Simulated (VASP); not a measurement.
# Assorted molecules: excited state by fixed occupations

LDA, excited states by fixed occupations, VASP 6.6.1. Electron moved: highest filled to lowest empty level; Vacuum (Å): 12; k mesh: 1 × 1 × 1; ENCUT (eV): 650.

| System | SMILES | Vertical excitation (eV) | Triplet (eV) | Singlet after spin purification (eV) |
|---|---|---|---|---|
| H₂ | [H][H] | 12.43 | 12.14 | 12.72 |
| Li₂ | [Li][Li] | 1.25 | 1.05 | 1.45 |
| F₂ | FF | 3.98 | 3.37 | 4.58 |
| C₂F₂ | FC#CF | 6.30 | 5.97 | 6.63 |
| AlH₃S | [AlH2][SH] | ? | ? | ? |
| PbS | [S][Pb] | 3.17 | 3.10 | 3.23 |
| CH₂BrF | FCBr | 5.73 | 5.55 | 5.90 |

What does the same calculation give for AlH₃S?

## Answer

Vertical excitation (eV): 5.27; Triplet (eV): 5.08; Singlet after spin purification (eV): 5.45.

Limits: The excited determinant mixes singlet and triplet.

## Input for Li₂

INCAR.step1:
```
ALGO = Normal
EDIFF = 1E-6
ENCUT = 650
GGA = CA
ISMEAR = 0
ISPIN = 2
ISYM = 0
LASPH = T
LCHARG = F
LMAXMIX = 4
LORBIT = 11
LREAL = F
LWAVE = T
MAGMOM = 2*0
NBANDS = 11
NELM = 200
NUPDOWN = 0
PREC = Accurate
SIGMA = 0.01
VOSKOWN = 1
```

INCAR.step2:
```
ALGO = Damped
EDIFF = 1E-6
ENCUT = 650
FERDO = 2*1 1*0 1*1 8*0
FERWE = 3*1 9*0
GGA = CA
ISMEAR = -2
ISPIN = 2
ISTART = 1
ISYM = 0
LASPH = T
LCHARG = F
LDIAG = F
LMAXMIX = 4
LORBIT = 11
LREAL = F
LWAVE = F
MAGMOM = 2*0
NBANDS = 12
NELM = 300
PREC = Accurate
SIGMA = 0.01
TIME = 0.4
VOSKOWN = 1
```

INCAR.step3, as INCAR.step2 but for:
```
- FERDO = 2*1 1*0 1*1 8*0
- FERWE = 3*1 9*0
+ FERDO = 2*1 10*0
+ FERWE = 4*1 8*0
```

KPOINTS:
```
k-points
0
Gamma
  1 1 1
```

POSCAR:
```
Li
1.0
   12.0000000000      0.0000000000      0.0000000000
    0.0000000000     12.3000000000      0.0000000000
    0.0000000000      0.0000000000     15.2730000000
Li
2
Direct
    0.5000000000      0.5000000000      0.4124953300
    0.5000000000      0.5000000000      0.5875046700
```

Commands (each step's output is kept before the next begins):
```
cat potpaw_LDA.64/Li_sv/POTCAR > POTCAR
cp INCAR.step1 INCAR
mpirun -np 4 vasp_gam > vasp.out
cp WAVECAR WAVECAR.0
cp INCAR.step2 INCAR
mpirun -np 4 vasp_gam > vasp.out
cp WAVECAR.0 WAVECAR
cp INCAR.step3 INCAR
mpirun -np 4 vasp_gam > vasp.out
```

Time and hardware: 7 timed runs behind this (inputs of 2 to 5 atoms) took 81 s to 6.6 min of wall time each (median 1.9 min), on 4 MPI ranks of various AMD EPYC and Intel Xeon processors. The hosts were shared with other jobs, which can slow a run.
